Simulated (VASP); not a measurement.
# ZnHBrO: constrained RPA: how the levels kept from screening move one pair's Coulomb integrals

ZnHBrO, molecule in box, 4 atoms in the cell. PBE, constrained RPA for the effective Coulomb interaction; PAW potentials O_GW, Zn_GW, Br_GW, H_GW (PBE set).

Room added around the molecule (Å): 8; Target states: HOMO and LUMO; Empty bands asked for: 360; Cutoff of the response function (eV): 80.

## Input

INCAR.step1:
```
  ALGO = Normal
  EDIFF = 1E-7
  ENCUT = 420
  GGA = PE
  ISMEAR = -1
  LASPH = T
  LCHARG = F
  LWAVE = T
  NELM = 150
  PREC = Accurate
  SIGMA = 0.02
```

INCAR.step2, as INCAR.step1 but for:
```
- NELM = 150
+ LOPTICS = T
+ NBANDS = 373
+ NELM = 40
+ NELMIN = 12
```

INCAR.step3:
```
  ALGO = CRPA
  ENCUT = 420
  ENCUTGW = 80
  GGA = PE
  ISMEAR = -1
  LASPH = T
  LCHARG = F
  LOCALIZED_BASIS = BLOCH
  LWAVE = F
  NBANDS = 376
  NTARGET_STATES = 13 14
  PREC = Accurate
  PRECFOCK = Fast
  SIGMA = 0.02
```

INCAR.step4, as INCAR.step3 but for:
```
+ NCRPA_BANDS = 13 14
```

INCAR.step5 to INCAR.step6 change the same tag again: NCRPA_BANDS = 12 13 14 15, 11 12 13 14 15 16.

KPOINTS:
```
k-points
0
Gamma
  1 1 1
```

POSCAR:
```
ZnHBrO
1.0
   11.5000000000      0.0000000000      0.0000000000
    0.0000000000     10.2700000000      0.0000000000
    0.0000000000      0.0000000000     10.1400000000
O Zn Br H
1 1 1 1
Direct
    0.3987782600      0.6105696200      0.4579092800
    0.5094043500      0.5076290200      0.5197731800
    0.6522739200      0.3894303800      0.6056508900
    0.3477260800      0.5716893900      0.3943491100
```

Commands (each step's output is kept before the next begins):
```
cat potpaw_PBE.64/O_GW/POTCAR potpaw_PBE.64/Zn_GW/POTCAR potpaw_PBE.64/Br_GW/POTCAR potpaw_PBE.64/H_GW/POTCAR > POTCAR
cp INCAR.step1 INCAR
mpirun -np 4 vasp_std > vasp.out
cp INCAR.step2 INCAR
mpirun -np 4 vasp_std > vasp.out
cp INCAR.step3 INCAR
mpirun -np 4 vasp_std > vasp.out
rm WFULL*.tmp
cp INCAR.step4 INCAR
mpirun -np 4 vasp_std > vasp.out
rm WFULL*.tmp
cp INCAR.step5 INCAR
mpirun -np 4 vasp_std > vasp.out
rm WFULL*.tmp
cp INCAR.step6 INCAR
mpirun -np 4 vasp_std > vasp.out
```

## Result

- Smallest screened Coulomb mean in the table (eV): 6.35
- Largest (eV): 6.43

The same integrals with different levels kept from screening:

| Transitions left out of the screening | Number of target states | Screened Coulomb mean (eV) | Screened exchange between states (eV) | Bare exchange between states (eV) |
|---|---|---|---|---|
| nothing | 2 | 6.35 | 0.15 | 0.18 |
| HOMO and LUMO (bands 13 to 14) | 2 | 6.35 | 0.16 | 0.18 |
| HOMO-1 to LUMO+1 (bands 12 to 15) | 2 | 6.36 | 0.16 | 0.18 |
| HOMO-2 to LUMO+2 (bands 11 to 16) | 2 | 6.43 | 0.16 | 0.18 |

Target levels:

| Band | Energy (eV) | Occupation |
|---|---|---|
| 13 | -6.59 | 1.00 |
| 14 | -2.10 | 0.00 |

VASP 6.6.1 took 172 s on 4 cores (AMD EPYC 7R13 (Zen 3)), a shared host.
